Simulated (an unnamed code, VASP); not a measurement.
# Two plane-wave programs on KAl3

```
K Al
1.0
     4.30701    0.00000    0.00000
     0.00000    4.30701    0.00000
     0.00000    0.00000    4.30701
K Al
1 3
Direct
  0.00000 0.00000 0.00000
  0.00000 0.50000 0.50000
  0.50000 0.00000 0.50000
  0.50000 0.50000 0.00000
```

Alike in both runs: task relaxation of cell and atoms; functional PBE; k mesh 4 × 4 × 4; occupations gaussian, width 0.1 eV; no spin polarisation.

|  | VASP | unnamed code |
| --- | --- | --- |
| version | VASP 6.6.1 | unnamed code |
| potentials or method | VASP PAW PBE potentials, release 64 (K_sv, Al) | scalar-relativistic, plane waves, PAW |
| plane-wave cutoff (eV) | 600 | 420 |
| valence electrons in the cell | 18 | 18 |

|  | VASP | unnamed code | unnamed code less VASP |
| --- | --- | --- | --- |
| gap on the k mesh at the Fermi level, each at its own relaxed structure (eV) | none | none | - |
| relaxed volume (Å³/atom) | 23.34 | 23.12 | -0.220 |
| relaxed cell length with the largest relative difference (Å) | 4.536 | 4.522 | -0.0143 |
| energy change over the relaxation (meV/atom) | -61 | -59 | +2.0 |

A gap of «none» marks a metal or a gap that the smearing closes.

Caveats: the k mesh is coarse (spacing up to 0.36 Å⁻¹), so the values aren't converged; the volume moved by over 15 % (VASP).

Run times:

|  | VASP | unnamed code |
| --- | --- | --- |
| wall time | not given | 2.3 s |
| run on | 1 core | 1 thread |
| processor | AMD EPYC 7R13 (Zen 3) | Arm Neoverse V2 |
| launch command | `mpirun -np 1 vasp_std > vasp.out` | `dft run input.yaml --threads 1 --pin off --max-ram 2560MiB --backend cpu --events-out ev --progress --plain --runs-dir out` |

Each time is that of a single run on a shared host, so it is rough. The unnamed code's time covers its whole relaxation, of 3 steps. The unnamed code was a development build. These times show the scale of the cost.
